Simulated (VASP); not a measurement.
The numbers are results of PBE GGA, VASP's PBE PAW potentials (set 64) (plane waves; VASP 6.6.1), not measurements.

Input for VASP

**POSCAR**
```
LiCl
1
    0.0000000000     2.5352660000     2.5352660000
    2.5352660000     0.0000000000     2.5352660000
    2.5352660000     2.5352660000     0.0000000000
Li Cl
1 1
Direct
  0.0000000000   0.0000000000   0.0000000000
  0.5000000000   0.5000000000   0.5000000000
```

**INCAR**
```
SYSTEM=LiCl
PREC=Normal; ENCUT=500; LREAL=.FALSE.
LASPH=.TRUE.; NBANDS=160
EDIFF=1E-8; NELM=1; ALGO=Exact
ISMEAR=0; SIGMA=0.01
GGA=PE
LWAVE=.TRUE.; LCHARG=.FALSE.
LOPTICS=.TRUE.
```

KPOINTS:
```
Automatic mesh
0
Gamma
4 4 4
0 0 0
```

POTCAR, in this order: Li_sv_GW Cl_GW (PBE.64 set). Program: vasp_std. Read from the step before: WAVECAR.

Problem. What will the output report for the number of irreducible k-points (NKPTS), largest plane-wave count, number of space-group operations, FFT grid (NGX, NGY, NGZ)?

Solution. 
```json
{
 "number of irreducible k-points (NKPTS)": "8",
 "largest_plane_wave_count": "869",
 "number_of_space_group_operations": "48",
 "FFT grid (NGX, NGY, NGZ)": "20 × 20 × 20"
}
```

The compound is LiCl in the rock salt structure. This cell is one point of a volume scan, at 0.96 of the reference volume. The k-mesh is coarse (spacing up to 0.54 per Å, 2π included).
